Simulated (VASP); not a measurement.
These are rev-vdW-DF2, VASP's PBE PAW potentials (set 64) (plane waves; VASP 6.6.1) values and carry that method's errors.

The input files of a VASP run:

**KPOINTS**
```
Automatic mesh
0
Gamma
10 10 10
0 0 0
```

INCAR:
```
! general
SYSTEM  =Be2C
PREC    =Accurate
ENCUT   =520
LREAL   =F
LASPH   =T

! electronic loop
EDIFF   =1E-7
NELM    =100
ALGO    =Normal

! smearing
ISMEAR  =-5

! functional
GGA     =MK
LUSE_VDW=T
AGGAC   =0.0
PARAM1  =0.1234568
PARAM2  =0.7114
ZAB_VDW =-1.8867

! ions
ISIF    =2

! output
LWAVE   =F
LCHARG  =T
LORBIT  =11
NEDOS   =601

! other
LEFG    =T
```

File POSCAR:
```
Be2C
3.0607630
  0.0000000000   0.7071067402   0.7071067402
  0.7071067402   0.0000000000   0.7071067402
  0.7071067402   0.7071067402   0.0000000000
Be C
2 1
Cart
  0.3535533701   0.3535533701   0.3535533701
  1.0606601103   1.0606601103   1.0606601103
  0.0000000000   0.0000000000   0.0000000000
```

POTCAR, in this order: Be C (PBE.64 set). Program: vasp_std.

The run wrote:

### OSZICAR
```
       N       E                     dE             d eps       ncg     rms          rms(c)
DAV:   1     0.386363326297E+01    0.38636E+01   -0.41095E+03   752   0.918E+02
DAV:   2    -0.167554009124E+02   -0.20619E+02   -0.20046E+02  1200   0.124E+02
DAV:   3    -0.170555633769E+02   -0.30016E+00   -0.30016E+00   928   0.153E+01
DAV:   4    -0.170565480449E+02   -0.98467E-03   -0.98467E-03  1192   0.908E-01
DAV:   5    -0.170565489539E+02   -0.90902E-06   -0.90902E-06   936   0.176E-02    0.555E+00
DAV:   6    -0.159585609606E+02    0.10980E+01   -0.45701E+00   792   0.121E+01    0.215E+00
DAV:   7    -0.159096691979E+02    0.48892E-01   -0.15880E-01  1144   0.310E+00    0.126E+00
DAV:   8    -0.159009121297E+02    0.87571E-02   -0.11269E-02   768   0.140E+00    0.176E-01
DAV:   9    -0.159009347240E+02   -0.22594E-04   -0.65421E-05  1232   0.826E-02    0.138E-01
DAV:  10    -0.159009806762E+02   -0.45952E-04   -0.19831E-04   824   0.120E-01    0.181E-02
DAV:  11    -0.159009716347E+02    0.90415E-05   -0.41984E-05   840   0.375E-02    0.422E-03
DAV:  12    -0.159009717107E+02   -0.76037E-07   -0.21105E-06   984   0.134E-02    0.109E-03
DAV:  13    -0.159009717216E+02   -0.10878E-07   -0.60613E-08   840   0.209E-03
   1 F= -.15900972E+02 E0= -.15900972E+02  d E =0.000000E+00
```

File OUTCAR:
```
------------------------ aborting loop because EDIFF is reached ----------------------------------------
  FORCE on cell =-STRESS in cart. coord.  units (eV):
  Direction    XX          YY          ZZ          XY          YZ          ZX
  --------------------------------------------------------------------------------------
  Total        0.0016482      0.0016482      0.0016482      0.0000000     -0.0000000      0.0000000
  in kB        0.1302427      0.1302427      0.1302427      0.0000000     -0.0000000      0.0000000
  external PRESSURE =       0.1302427 kB  Pullay stress =       0.0000000 kB
  volume of cell :       20.28
      direct lattice vectors                 reciprocal lattice vectors
     0.000000000  2.164286147  2.164286147    -0.231023056  0.231023056  0.231023056
     2.164286147  0.000000000  2.164286147     0.231023056 -0.231023056  0.231023056
     2.164286147  2.164286147  0.000000000     0.231023056  0.231023056 -0.231023056
  FREE ENERGIE OF THE ION-ELECTRON SYSTEM (eV)
  ---------------------------------------------------
  free  energy   TOTEN  =       -15.9009717216 eV

  energy  without entropy=      -15.9009717216  energy(sigma->0) =      -15.90097172

 total charge

# of ion       s       p       d       tot
------------------------------------------
    1        0.424   0.833   0.000   1.257
    2        0.424   0.833   0.000   1.257
    3        0.804   1.708   0.000   2.511
--------------------------------------------------
tot          1.652   3.373   0.000   5.025

 Electric field gradients after diagonalization (V/A^2)
 (convention: |V_zz| > |V_xx| > |V_yy|)
----------------------------------------------------------------------
 ion       V_xx      V_yy      V_zz     asymmetry (V_yy - V_xx)/ V_zz
----------------------------------------------------------------------
   1      -0.000    -0.000     0.000       0.000
   2      -0.000    -0.000     0.000       0.000
   3      -0.000    -0.000     0.000       0.000
```
(Selected blocks of OUTCAR.)

**OUTCAR**
```
 val. band max:        7.6956275689   @ k =   0.0000   0.0000   0.0000

 cond. band min:       8.9395451916   @ k =   0.5000   0.5000   0.0000


 Fermi energy:         7.7082796679

 k-point     1 :       0.0000    0.0000    0.0000
  band No.  band energies     occupation
      1      -7.2675      2.00000
      2       7.6956      2.00000
      3       7.6956      2.00000
      4       7.6956      2.00000
      5      11.8711      0.00000
      6      11.8711      0.00000
      7      11.8711      0.00000
      8      14.5502      0.00000

 k-point     2 :       0.1000    0.0000    0.0000
  band No.  band energies     occupation
      1      -7.1085      2.00000
      2       6.3898      2.00000
      3       7.3950      2.00000
      4       7.3950      2.00000
      5      12.3108      0.00000
      6      12.3108      0.00000
      7      12.6967      0.00000
      8      14.9151      0.00000

 k-point     3 :       0.2000    0.0000    0.0000
  band No.  band energies     occupation
      1      -6.6377      2.00000
      2       4.0762      2.00000
      3       6.8141      2.00000
      4       6.8141      2.00000
      5      13.0502      0.00000
      6      13.0502      0.00000
      7      13.6220      0.00000
      8      15.8672      0.00000

 k-point     4 :       0.3000    0.0000    0.0000
  band No.  band energies     occupation
      1      -5.8846      2.00000
      2       1.7974      2.00000
      3       6.3041      2.00000
      4       6.3041      2.00000
      5      13.2056      0.00000
      6      13.2056      0.00000
      7      14.2292      0.00000
      8      16.7736      0.00000

 k-point     5 :       0.4000    0.0000    0.0000
  band No.  band energies     occupation
      1      -4.9673      2.00000
      2      -0.0868      2.00000
      3       5.9836      2.00000
      4       5.9836      2.00000
      5      12.9178      0.00000
      6      12.9178      0.00000
      7      14.6494      0.00000
...
```

The compound is Be2C in the antifluorite structure. It was relaxed first.
